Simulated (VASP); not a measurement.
OSZICAR of a VASP run on BaGaSiH (space group P3m1):

**OSZICAR**
```
       N       E                     dE             d eps       ncg     rms          rms(c)
DAV:   1     0.196298874768E+03    0.19630E+03   -0.82454E+03 29042   0.529E+02
DAV:   2     0.772590699886E+01   -0.18857E+03   -0.16313E+03 24720   0.225E+02
DAV:   3    -0.162530917128E+02   -0.23979E+02   -0.23489E+02 26764   0.484E+01
DAV:   4    -0.168904684612E+02   -0.63738E+00   -0.63646E+00 26738   0.839E+00
DAV:   5    -0.168961880393E+02   -0.57196E-02   -0.57184E-02 27592   0.800E-01    0.624E+00
DAV:   6    -0.164580841056E+02    0.43810E+00   -0.20888E-01 32032   0.477E+00    0.348E+00
DAV:   7    -0.163570776617E+02    0.10101E+00   -0.14766E-01 28934   0.145E+00    0.816E-01
DAV:   8    -0.163578675375E+02   -0.78988E-03   -0.37412E-02 27356   0.664E-01    0.268E-01
DAV:   9    -0.163575927201E+02    0.27482E-03   -0.91769E-04 27680   0.116E-01    0.808E-02
DAV:  10    -0.163576405891E+02   -0.47869E-04   -0.16918E-04 27688   0.366E-02    0.386E-02
DAV:  11    -0.163576495302E+02   -0.89411E-05   -0.80128E-06 26512   0.995E-03    0.383E-03
DAV:  12    -0.163576496794E+02   -0.14927E-06   -0.59640E-07 26654   0.267E-03    0.160E-03
DAV:  13    -0.163576496533E+02    0.26178E-07   -0.57277E-08 18834   0.733E-04
   1 F= -.16357650E+02 E0= -.16357650E+02  d E =-.253858E-12
 imaginary and real dielectric function
```

### Question
Which electronic solver shows in the log?

### Answer
It is blocked Davidson (ALGO = Normal, or the opening steps of other solvers). The INCAR had ALGO = Normal.

### Question
Can the final energy be trusted as converged?

### Answer
The calculation finished and met its thresholds. It stopped with EDIFF = 1E-7, NELM = 100 (PBEsol GGA, plane waves, VASP's PBE PAW potentials (set 64)).

The structure comes from a computed database's BaGaSiH entry (P3m1); how it stands against other phases isn't given here. It was relaxed first.
